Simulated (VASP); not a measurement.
A convergence study with VASP on VN (rock salt): one setting is varied, all else stays as given below, so the limit is that of these other settings.

```yaml
crystal:
  lattice:
    - [0.00000, 2.07000, 2.07000]
    - [2.07000, 0.00000, 2.07000]
    - [2.07000, 2.07000, 0.00000]
  atoms:
    - { symbol: V, position: [0.00000, 0.00000, 0.00000] }
    - { symbol: N, position: [0.50000, 0.50000, 0.50000] }
```

Calculation: PBE GGA, VASP's PBE PAW potentials (set 64) (plane waves; VASP). The tightest run used: 700 eV cut-off, 25×25×25 Γ-centred mesh, first-order Methfessel-Paxton smearing of 0.10 eV, potentials V_sv N.

The reference is 25×25×25 mesh, which took about 2 core-minutes. Times come from single runs on busy shared machines, so they are rough: good to a factor of about 2.

Task: Of the settings 1×1×1 mesh; 2×2×2 mesh; 3×3×3 mesh; 4×4×4 mesh; 5×5×5 mesh; 6×6×6 mesh; 7×7×7 mesh; 8×8×8 mesh; 9×9×9 mesh; 10×10×10 mesh; 11×11×11 mesh; 12×12×12 mesh; 14×14×14 mesh; 15×15×15 mesh; 16×16×16 mesh; 17×17×17 mesh; 18×18×18 mesh; 19×19×19 mesh; 20×20×20 mesh; 21×21×21 mesh; 22×22×22 mesh; 23×23×23 mesh; 24×24×24 mesh; 25×25×25 mesh, which is the lowest that keeps the difference from the reference in the stress, largest component (GPa) within 0.1 from there on, and what does it cost?

Result: 11×11×11 mesh; its cost over the reference is about 1/5.
| setting | difference in the stress, largest component (GPa) | cost over the reference |
|---|---|---|
| 1×1×1 mesh | 150.10 | about 1/9 |
| 2×2×2 mesh | 0.52 | about 1/20 |
| 3×3×3 mesh | 5.13 | about 1/20 |
| 4×4×4 mesh | 0.01 | about 1/10 |
| 5×5×5 mesh | 0.68 | about 1/20 |
| 6×6×6 mesh | 0.98 | about 1/10 |
| 7×7×7 mesh | 0.05 | about 1/10 |
| 8×8×8 mesh | 0.04 | about 1/8 |
| 9×9×9 mesh | 0.12 | about 1/9 |
| 10×10×10 mesh | just over 0.10 | about 1/8 |
| 11×11×11 mesh | 0.00 | about 1/5 |
| 12×12×12 mesh | 0.03 | about 1/4 |
| 14×14×14 mesh | 0.05 | about 1/4 |
| 15×15×15 mesh | 0.00 | about 1/3 |
| 16×16×16 mesh | 0.02 | about 1/3 |
| 17×17×17 mesh | 0.03 | about 1/2 |
| 18×18×18 mesh | 0.04 | within a factor of 2 |
| 19×19×19 mesh | 0.00 | within a factor of 2 |
| 20×20×20 mesh | 0.01 | within a factor of 2 |
| 21×21×21 mesh | 0.01 | within a factor of 2 |
| 22×22×22 mesh | 0.02 | within a factor of 2 |
| 23×23×23 mesh | 0.00 | within a factor of 2 |
| 24×24×24 mesh | 0.03 | within a factor of 2 |
| 25×25×25 mesh | 0.00 | reference |

Left out are rungs that failed or repeat a setting and relaxations that didn't move; long series are thinned to 24 rows.

The compound is VN in the rock salt structure, which distorts at low temperature. The cell was not relaxed at this level. The run is not spin-polarised, so no magnetic state was tried.
